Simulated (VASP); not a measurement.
Consider the following.

```
C
1.0
    2.46000     0.00000     0.00000
   -1.23000     2.13042     0.00000
    0.00000     0.00000     6.71000
C
4
Direct
  0.00000   0.00000   0.75000
  0.00000   0.00000   0.25000
  0.66667   0.33333   0.75000
  0.33333   0.66667   0.25000
```

Level of theory: r2SCAN meta-GGA, VASP's PBE PAW potentials (set 64) (plane waves; VASP). Numerical set-up: 580 eV cut-off, 15×15×5 Γ-centred mesh, first-order Methfessel-Paxton smearing of 0.10 eV, potentials C.

Energy and stress use the plane-wave basis of the starting cell.

Problem. The ions, cell shape and volume are relaxed. Predict the relaxed structure.

Solution. 
```
C
1.0
    2.45735     0.00000     0.00000
   -1.22867     2.12812     0.00000
    0.00000     0.00000     6.92776
C
4
Direct
  0.00000   0.00000   0.75000
  0.00000   0.00000   0.25000
  0.66667   0.33333   0.75000
  0.33333   0.66667   0.25000
```
Space group P6_3/mmc (194), at a tolerance of 0.03 Å.

Problem. How do energy and volume change from the first to the last step?

Solution. The energy (σ→0) changes by -1.2 meV/atom and the volume by +3.0 %, in 6 ionic steps.

```
step  E(σ→0) (eV)  max force (eV/Å)  pressure (GPa)  volume (Å³)
----  -----------  ----------------  --------------  -----------
1        -39.7500             0.000           -0.72        35.17
2        -39.7485             0.000            3.01        34.96
3        -39.7508             0.000            0.63        35.09
4        -39.7515             0.000            0.56        35.21
5        -39.7532             0.000            0.36        35.55
6        -39.7548             0.000           -0.04        36.23
```

The compound is C in the graphite structure. This run relaxes it. Symmetry was kept, so distortions that lower it aren't found.
